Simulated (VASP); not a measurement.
VASP runs on CsCl (space group Pm-3m) share one base input (PBE GGA, plane waves, VASP's PBE PAW potentials (set 64)) and change the settings named in each case.

### INCAR
```
! general
SYSTEM  = CsCl
PREC    = Accurate
ENCUT   = 300
LREAL   = .FALSE.
LASPH   = .TRUE.

! electronic loop
EDIFF   = 1E-6
NELM    = 100
ALGO    = Normal
LMAXMIX = 4

! smearing
ISMEAR  = -1
SIGMA   = 0.01

! functional
GGA     = PE

! ions
ISIF    = 2

! output
LWAVE   = .FALSE.
LCHARG  = .FALSE.
```

### KPOINTS
```
Automatic mesh
0
Gamma
4 4 4
0 0 0
```

File POSCAR:
```
CsCl
1
    4.1159370000     0.0000000000     0.0000000000
    0.0000000000     4.1159370000     0.0000000000
    0.0000000000     0.0000000000     4.1159370000
Cs Cl
1 1
Direct
  0.0000000000   0.0000000000   0.0000000000
  0.5000000000   0.5000000000   0.5000000000
```

POTCAR, in this order: Cs_sv Cl (PBE.64 set). Program: vasp_std.

```json
[
 {"change": "base run", "E(σ→0) (eV/atom)": "-3.2619", "pressure (GPa)": "0.96"},
 {"change": "GGA removed, POTCAR Cs_sv Cl (LDA.64 set)", "E(σ→0) (eV/atom)": "-3.6311", "pressure (GPa)": "-2.15"},
 {"change": "GGA_COMPAT = .FALSE., LNONCOLLINEAR = .TRUE., LSORBIT = .TRUE., MAGMOM = 0.0 0.0 0.0 0.0 0.0 0.0, program vasp_ncl", "E(σ→0) (eV/atom)": "?", "pressure (GPa)": "?"},
 {"change": "KPOINTS 5×5×5 Γ-centred mesh", "E(σ→0) (eV/atom)": "-3.2620", "pressure (GPa)": "0.96"}
]
```

Question: Fill in the missing entries.

Answer: 
- GGA_COMPAT = .FALSE., LNONCOLLINEAR = .TRUE., LSORBIT = .TRUE., MAGMOM = 0.0 0.0 0.0 0.0 0.0 0.0, program vasp_ncl, E(σ→0) (eV/atom): -3.3433
- GGA_COMPAT = .FALSE., LNONCOLLINEAR = .TRUE., LSORBIT = .TRUE., MAGMOM = 0.0 0.0 0.0 0.0 0.0 0.0, program vasp_ncl, pressure (GPa): 0.96

Energies of different potentials or functionals have different zeros. The pressures are as printed at the 300 eV cutoff and include the Pulay stress of that finite basis, so they aren't converged values.

The structure comes from a computed database's CsCl entry; how it stands against other phases isn't given here. The cell was not relaxed at this level, its lattice was scaled by up to 2.5 %.
